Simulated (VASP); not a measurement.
# ZrGeSe (P4/nmm) in VASP: single point with PBEsol

Aim: the single point of ZrGeSe with PBEsol.

All numbers are computed with VASP 6.6.1; they aren't measurements. Logs are shortened: lines on timing, memory, paths and dates and some standing lists are left out, and cuts for length are marked.

## (1) The cell of the first run

Symmetry: P4/nmm, No. 129, tetragonal system. The conventional cell has a = 3.639 Å, b = 3.639 Å, c = 8.134 Å, α = 90.00°, β = 90.00°, γ = 90.00°. Within 3.7 Å of Zr (site symmetry 4mm) lie 5 Se at 2.74 to 2.88 Å and 4 Ge at 2.82 Å and 4 Zr at 3.64 Å. Within 3.7 Å of Se (site symmetry 4mm) lie 5 Zr at 2.74 to 2.88 Å and 8 Se at 3.22 to 3.64 Å and 4 Ge at 3.59 Å. Within 3.4 Å of Ge (site symmetry -4m2) lie 4 Ge at 2.57 Å and 4 Zr at 2.82 Å.

## (2) Single point, PBEsol

INCAR

```
SYSTEM = ZrGeSe
  PREC = Accurate
  ENCUT = 520
  EDIFF = 1E-6
  ISMEAR = -1
  SIGMA = 0.1
  LREAL = .FALSE.
  LASPH = .TRUE.
  NELM = 60
  ALGO = Normal
  ISIF = 2
  LWAVE = .FALSE.
  LCHARG = .TRUE.
  GGA = PS
  LELF = .TRUE.
  LVHAR = .TRUE.
  NBANDS = 41
```

KPOINTS

```
Automatic mesh
0
G
  9 9 4
  0 0 0
```

POSCAR

```
ZrGeSe
1.0
    3.6391180295      0.0000000000      0.0000000000
    0.0000000000      3.6391180295      0.0000000000
    0.0000000000      0.0000000000      8.1339105100
Zr Se Ge
2 2 2
Direct
    0.0000000000      0.5000000000      0.2644071449
    0.5000000000      0.0000000000      0.7355928551
    0.0000000000      0.5000000000      0.6188847222
    0.5000000000      0.0000000000      0.3811152778
    0.0000000000      0.0000000000      0.0000000000
    0.5000000000      0.5000000000      0.0000000000
```

Potentials or basis: VASP PAW PBE potentials, release 64 (Zr_sv, Se, Ge_d).

The run is started by

```
cat potpaw_PBE.64/Zr_sv/POTCAR potpaw_PBE.64/Se/POTCAR potpaw_PBE.64/Ge_d/POTCAR > POTCAR
mpirun -np 1 vasp_std > vasp.out
```

OUTCAR:

```text
SYSTEM = ZrGeSe
   PREC = Accurate
   ENCUT = 520
   EDIFF = 1E-6
   ISMEAR = -1
   LREAL = .FALSE.
   LASPH = .TRUE.
   NELM = 60
   ISIF = 2
   GGA = PS

 ion  position               nearest neighbor table
   1  0.000  0.500  0.264-   4 2.74   4 2.74   4 2.74   4 2.74   5 2.82   6 2.82   6 2.82   5 2.82
                             3 2.88
   2  0.500  0.000  0.736-   3 2.74   3 2.74   3 2.74   3 2.74   6 2.82   6 2.82   5 2.82   5 2.82
                             4 2.88
   3  0.000  0.500  0.619-   2 2.74   2 2.74   2 2.74   2 2.74   1 2.88
   4  0.500  0.000  0.381-   1 2.74   1 2.74   1 2.74   1 2.74   2 2.88
   5  0.000  0.000  0.000-   6 2.57   6 2.57   6 2.57   6 2.57   2 2.82   2 2.82   1 2.82   1 2.82

   6  0.500  0.500  0.000-   5 2.57   5 2.57   5 2.57   5 2.57   2 2.82   1 2.82   1 2.82   2 2.82

  LATTYP: Found a simple tetragonal cell.
 ALAT       =     3.6391180295
 C/A-ratio  =     2.2351323711

  Lattice vectors:

 A1 = (   3.6391180295,   0.0000000000,   0.0000000000)
 A2 = (   0.0000000000,   3.6391180295,   0.0000000000)
 A3 = (   0.0000000000,   0.0000000000,   8.1339105100)

Analysis of symmetry for initial positions (statically):
=====================================================================
 Subroutine PRICEL returns:
 Original cell was already a primitive cell.

 Routine SETGRP: Setting up the symmetry group for a
 simple tetragonal supercell.

 Subroutine GETGRP returns: Found 16 space group operations
 (whereof  8 operations were pure point group operations)
 out of a pool of 16 trial point group operations.

The static configuration has the point symmetry D_2d.
 The point group associated with its full space group is D_4h.

Analysis of symmetry for dynamics (positions and initial velocities):
=====================================================================
 Subroutine PRICEL returns:
 Original cell was already a primitive cell.

 Routine SETGRP: Setting up the symmetry group for a
 simple tetragonal supercell.

 Subroutine GETGRP returns: Found 16 space group operations
 (whereof  8 operations were pure point group operations)
 out of a pool of 16 trial point group operations.

The dynamic configuration has the point symmetry D_2d.
 The point group associated with its full space group is D_4h.

 Subroutine INISYM returns: Found 16 space group operations
 (whereof  8 operations are pure point group operations),
 and found     1 'primitive' translations

----------------------------------------------------------------------------------------

                                     Primitive cell

  volume of cell :     107.7188

  direct lattice vectors                    reciprocal lattice vectors
     3.639118030  0.000000000  0.000000000     0.274791857  0.000000000  0.000000000
     0.000000000  3.639118030  0.000000000     0.000000000  0.274791857  0.000000000
     0.000000000  0.000000000  8.133910510     0.000000000  0.000000000  0.122942095

  length of vectors
     3.639118030  3.639118030  8.133910510     0.274791857  0.274791857  0.122942095

  position of ions in fractional coordinates (direct lattice)
     0.000000000  0.500000000  0.264407145
     0.500000000  0.000000000  0.735592855
     0.000000000  0.500000000  0.618884722
     0.500000000  0.000000000  0.381115278
     0.000000000  0.000000000  0.000000000
     0.500000000  0.500000000  0.000000000

  ion indices of the primitive-cell ions
   primitive index   ion index
                 1           1
                 2           2
                 3           3
                 4           4
                 5           5
                 6           6

----------------------------------------------------------------------------------------

 KPOINTS: Automatic mesh

Automatic generation of k-mesh.
 Grid dimensions read from file:
 generate k-points for:    9    9    4

 Generating k-lattice:

  Cartesian coordinates                     Fractional coordinates (reciprocal lattice)
     0.030532429  0.000000000  0.000000000     0.111111111  0.000000000  0.000000000
     0.000000000  0.030532429  0.000000000     0.000000000  0.111111111  0.000000000
     0.000000000  0.000000000  0.030735524     0.000000000  0.000000000  0.250000000

  Length of vectors
     0.030532429  0.030532429  0.030735524

  Shift w.r.t. Gamma in fractional coordinates (k-lattice)
     0.000000000  0.000000000  0.000000000

 Subroutine IBZKPT returns following result:
 ===========================================

 Found     45 irreducible k-points:

 Following reciprocal coordinates:
            Coordinates               Weight
  0.000000  0.000000  0.000000      1.000000
  0.111111  0.000000  0.000000      4.000000
  0.222222  0.000000  0.000000      4.000000
  0.333333  0.000000  0.000000      4.000000
  0.444444  0.000000  0.000000      4.000000
  0.111111  0.111111  0.000000      4.000000
[... 16 lines left out ...]
  0.333333  0.111111  0.250000     16.000000
  0.444444  0.111111  0.250000     16.000000
 [... further k-points ...]
   k-points           NKPTS =     45   k-points in BZ     NKDIM =     45   number of bands    NBANDS=     41
   number of dos      NEDOS =    301   number of ions     NIONS =      6
   total plane-waves  NPLWV =  47040
   dimension x,y,z NGX =    28 NGY =   28 NGZ =   60
   dimension x,y,z NGXF=    56 NGYF=   56 NGZF=  120
   ions per type =               2   2   2
   NGX,Y,Z   is equivalent  to a cutoff of  12.79, 12.79, 12.26 a.u.
   NGXF,Y,Z  is equivalent  to a cutoff of  25.58, 25.58, 24.53 a.u.
 SYSTEM =  ZrGeSe
   PREC   = accura    normal or accurate (medium, high low for compatibility)
   ISTART =      0    job   : 0-new  1-cont  2-samecut
   ICHARG =      2    charge: 1-file 2-atom 10-const
   ISPIN  =      1    spin polarized calculation?
   LNONCOLLINEAR =      F non collinear calculations
   LSORBIT =      F    spin-orbit coupling
   LASPH  =      T    aspherical Exc in radial PAW
   ENCUT  =  520.0 eV  38.22 Ry    6.18 a.u.   6.77  6.77 15.12*2*pi/ulx,y,z
   NELM   =     60;   NELMIN=  2; NELMDL= -5     # of ELM steps
   EDIFF  = 0.1E-05   stopping-criterion for ELM
   LREAL  =      F    real-space projection
   EDIFFG = 0.1E-04   stopping-criterion for IOM
   NSW    =      0    number of steps for IOM
   IBRION =     -1    ionic relax: 0-MD 1-quasi-New 2-CG
   NFREE  =      0    steps in history (QN), initial steepest desc. (CG)
   ISIF   =      2    stress and relaxation
   ISYM   =      2    0-nonsym 1-usesym 2-fastsym
   POTIM  = 0.5000    time-step for ionic-motion
   TEBEG  =    0.0;   TEEND  =   0.0 temperature during run
   PSTRESS=    0.0 pullay stress
   NELECT =      64.0000    total number of electrons
   NUPDOWN=      -1.0000    fix difference up-down
   EMIN   =  10.00;   EMAX   =-10.00  energy-range for DOS
   EFERMI =   0.00;   METHOD = LEGACY
   ISMEAR =    -1;   SIGMA  =   0.10  broadening in eV -4-tet -1-fermi 0-gaus
   EFERMI_NEDOS =   21; number of points for ismear=-14 and -15
   IALGO  =     38    algorithm
   IMIX   =      4    mixing-type and parameters
     AMIX     =   0.40;   BMIX     =  1.00
     AMIX_MAG =   1.60;   BMIX_MAG =  1.00
  volume/ion in A,a.u.               =      17.95       121.15
  Fermi-wavevector in a.u.,A,eV,Ry     =   1.376272  2.600777 25.771129  1.894125
  Thomas-Fermi vector in A             =   2.501532
   LORBIT       =      0    0 simple, 1 ext, 2 COOP (PROOUT), +10 PAW based schemes
   GGA     = PS    functional components
   LHFCALC =     F    Hartree Fock is set to
   AEXX    =    0.0000 exact exchange contribution
   IVDW    =     0    specifies the selected vdW correction
   LEPSILON=     F    determine dielectric tensor
   LRPA    =     F    only Hartree local field effects (RPA)
 non-spin polarized calculation
  energy-cutoff  :      520.00
  volume of cell :      107.72
 maximum number of plane-waves:      2934
 NGX is ok and might be reduce to    28
   NGX = 13   NGY = 13   NGZ = 31

 number of electron      64.0000034 magnetization

 Free energy of the ion-electron system (eV)
  ---------------------------------------------------
  ext. energy  EPLUGINS =         0.00000000
  ---------------------------------------------------
  free energy    TOTEN  =       -42.50805778 eV

  energy without entropy =      -42.47357878  energy(sigma->0) =      -42.49081828

 E-fermi :   9.1484     XC(G=0): -11.7404

 val. band max:        9.1332941125   @ k =   0.3333   0.0000   0.5000
 cond. band min:       9.1562384378   @ k =   0.0000   0.0000   0.2500
 fundamental gap:      0.0229443253
 Fermi energy:         9.1484210344

 k-point     1 :       0.0000    0.0000    0.0000
  band No.  band energies     occupation
      1     -40.2308      2.00000
      2     -40.2293      2.00000
      3     -18.4012      2.00000
      4     -18.3493      2.00000
      5     -18.2908      2.00000
      6     -18.2908      2.00000
[... 33 lines left out ...]
     40      13.2374      0.00000
     41      13.2400      0.00000

 k-point     2 :       0.1111    0.0000    0.0000
  band No.  band energies     occupation
      1     -40.2294      2.00000
      2     -40.2281      2.00000
      3     -18.3974      2.00000
      4     -18.3481      2.00000
      5     -18.3156      2.00000
      6     -18.3147      2.00000
[... 33 lines left out ...]
     40      12.6413      0.00000
     41      13.2787      0.00000

 k-point     3 :       0.2222    0.0000    0.0000
  band No.  band energies     occupation
      1     -40.2260      2.00000
      2     -40.2249      2.00000
      3     -18.3952      2.00000
      4     -18.3780      2.00000
      5     -18.3676      2.00000
      6     -18.3451      2.00000
[... 33 lines left out ...]
     40      12.5530      0.00000
     41      13.2618      0.00000

 k-point     4 :       0.3333    0.0000    0.0000
  band No.  band energies     occupation
      1     -40.2221      2.00000
      2     -40.2213      2.00000
      3     -18.4509      2.00000
      4     -18.4479      2.00000
      5     -18.3665      2.00000
      6     -18.3434      2.00000
[... 825 lines left out ...]
     40      12.5461      0.00000
     41      13.1988      0.00000

 k-point    23 :       0.3333    0.1111    0.2500
  band No.  band energies     occupation
      1     -40.2207      2.00000
      2     -40.2202      2.00000
      3     -18.4460      2.00000
      4     -18.4440      2.00000
      5     -18.3605      2.00000
      6     -18.3439      2.00000
[... 33 lines left out ...]
     40      12.6885      0.00000
     41      13.1651      0.00000

 k-point    24 :       0.4444    0.1111    0.2500
  band No.  band energies     occupation
      1     -40.2181      2.00000
      2     -40.2179      2.00000
      3     -18.4890      2.00000
      4     -18.4883      2.00000
      5     -18.3504      2.00000
      6     -18.3444      2.00000
[... 33 lines left out ...]
     40      12.5865      0.00000
     41      13.4160      0.00000

 [... further k-points ...]
[... 5 lines left out ...]
  --------------------------------------------------------------------------------------
  -------------------------------------------------------------------------------------
  Total        3.5187834      3.5187834      3.5149295      0.0000000     -0.0000000      0.0000000
  in kB       52.3373150     52.3373150     52.2799935      0.0000000     -0.0000000      0.0000000
  external PRESSURE =      52.3182078 kB  Pullay stress =       0.0000000 kB

 VOLUME and BASIS-vectors are now :
 -----------------------------------------------------------------------------
  energy-cutoff  :      520.00
  volume of cell :      107.72
      direct lattice vectors                 reciprocal lattice vectors
     3.639118030  0.000000000  0.000000000     0.274791857  0.000000000  0.000000000
     0.000000000  3.639118030  0.000000000     0.000000000  0.274791857  0.000000000
     0.000000000  0.000000000  8.133910510     0.000000000  0.000000000  0.122942095

 POSITION                                       TOTAL-FORCE (eV/Angst)
 -----------------------------------------------------------------------------------
      0.00000      1.81956      2.15066        -0.000000      0.000000     -0.006058
      1.81956      0.00000      5.98325         0.000000     -0.000000      0.006058
      0.00000      1.81956      5.03395        -0.000000      0.000000     -0.012599
      1.81956      0.00000      3.09996        -0.000000      0.000000      0.012599
      0.00000      0.00000      0.00000        -0.000000      0.000000      0.000000
      1.81956      1.81956      0.00000         0.000000     -0.000000      0.000000
 -----------------------------------------------------------------------------------
    total drift:                                0.000000      0.000000     -0.000000

  FREE ENERGIE OF THE ION-ELECTRON SYSTEM (eV)
  ---------------------------------------------------
  free  energy   TOTEN  =       -42.5080577799 eV

  energy  without entropy=      -42.4735787812  energy(sigma->0) =      -42.49081828
```

It took 5.4 min on 1 thread of Intel Xeon 8259CL, shared host; peak memory 0.32 GiB.

What came out:

- Free energy: -42.5081 eV
- Pressure: 5.2 GPa
- Largest force: 0.013 eV/Å
- Band gap on the k mesh: zero (bands 32 and 33 overlap by 0.28 eV)

Forces on the atoms (eV/Å):
```
Zr   0.000  0.000 -0.006
Zr   0.000  0.000  0.006
Se   0.000  0.000 -0.013
Se   0.000  0.000  0.013
Ge   0.000  0.000  0.000
Ge   0.000  0.000  0.000
```

Caveat: the cell stands under pressure; the PAW data sets were made with another functional, which shifts forces and pressure a little.
